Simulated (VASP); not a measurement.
A VASP calculation is set up with these files.

**INCAR**
```
SYSTEM = CdSe
PREC = Accurate
ENCUT = 400
EDIFF = 1E-6
NELM = 100
ALGO = Normal
LREAL = .FALSE.
LASPH = .TRUE.
ISMEAR = 0
SIGMA = 0.05
GGA = PE
LMAXMIX = 4
LWAVE = .FALSE.
LCHARG = .FALSE.
ISIF = 2
```

KPOINTS:
```
Automatic mesh
0
Gamma
5 5 3
0 0 0
```

**POSCAR**
```
CdSe
1
    2.1930000000    -3.7983870000     0.0000000000
    2.1930000000     3.7983870000     0.0000000000
    0.0000000000     0.0000000000     7.1502000000
Cd Se
2 2
Cartesian
  0.6666670000   0.3333330000   0.5000000000
  0.3333330000   0.6666670000   0.0000000000
  0.6666670000   0.3333330000   0.8760000000
  0.3333330000   0.6666670000   0.3760000000
```

POTCAR, in this order: Cd Se (PBE.64 set). Program: vasp_std.

The resulting files:

File standard output:
```
 POSCAR found type information on POSCAR CdSe
 POSCAR found :  2 types and       4 ions
 Reading from existing POTCAR
 Reading from existing POTCAR
 LDA part: xc-table for (Slater+PW92), standard interpolation

 -----------------------------------------------------------------------------
|                                                                             |
|           W    W    AA    RRRRR   N    N  II  N    N   GGGG   !!!           |
|           W    W   A  A   R    R  NN   N  II  NN   N  G    G  !!!           |
|           W    W  A    A  R    R  N N  N  II  N N  N  G       !!!           |
|           W WW W  AAAAAA  RRRRR   N  N N  II  N  N N  G  GGG   !            |
|           WW  WW  A    A  R   R   N   NN  II  N   NN  G    G                |
|           W    W  A    A  R    R  N    N  II  N    N   GGGG   !!!           |
|                                                                             |
|     The distance between some ions is very small. Please check the          |
|     nearest-neighbor list in the OUTCAR file.                               |
|     I HOPE YOU KNOW WHAT YOU ARE DOING!                                     |
|                                                                             |
 -----------------------------------------------------------------------------

 POSCAR, INCAR and KPOINTS ok, starting setup
 WAVECAR not read
 entering main loop
       N       E                     dE             d eps       ncg     rms          rms(c)

 -----------------------------------------------------------------------------
|                                                                             |
|     EEEEEEE  RRRRRR   RRRRRR   OOOOOOO  RRRRRR      ###     ###     ###     |
|     E        R     R  R     R  O     O  R     R     ###     ###     ###     |
|     E        R     R  R     R  O     O  R     R     ###     ###     ###     |
|     EEEEE    RRRRRR   RRRRRR   O     O  RRRRRR       #       #       #      |
|     E        R   R    R   R    O     O  R   R                               |
|     E        R    R   R    R   O     O  R    R      ###     ###     ###     |
|     EEEEEEE  R     R  R     R  OOOOOOO  R     R     ###     ###     ###     |
|                                                                             |
|     EDDAV: Call to ZHEGV failed. Returncode = 9 2 16                        |
|                                                                             |
|       ---->  I REFUSE TO CONTINUE WITH THIS SICK JOB ... BYE!!! <----       |
|                                                                             |
 -----------------------------------------------------------------------------
```

From input and log, find the fault in this run and mend it.

The cause: fractional coordinates stand under the word Cartesian. VASP stops with an error: EDDAV: Call to ZHEGV failed. Returncode = 9 2 16 ----> I REFUSE TO CONTINUE WITH THIS SICK JOB ... BYE!!! <---- To mend it, correct POSCAR.
**POSCAR**
```
CdSe
1
    2.1930000000    -3.7983870000     0.0000000000
    2.1930000000     3.7983870000     0.0000000000
    0.0000000000     0.0000000000     7.1502000000
Cd Se
2 2
Direct
  0.6666670000   0.3333330000   0.5000000000
  0.3333330000   0.6666670000   0.0000000000
  0.6666670000   0.3333330000   0.8760000000
  0.3333330000   0.6666670000   0.3760000000
```
The mended run (PBE GGA, plane waves, VASP's PBE PAW potentials (set 64)) converges, and its OSZICAR ends with
```
   1 F= -.10974550E+02 E0= -.10974550E+02  d E =-.856560E-14
```

The compound is CdSe in the wurtzite structure. The cell was not relaxed at this level, atoms are displaced from their ideal sites.
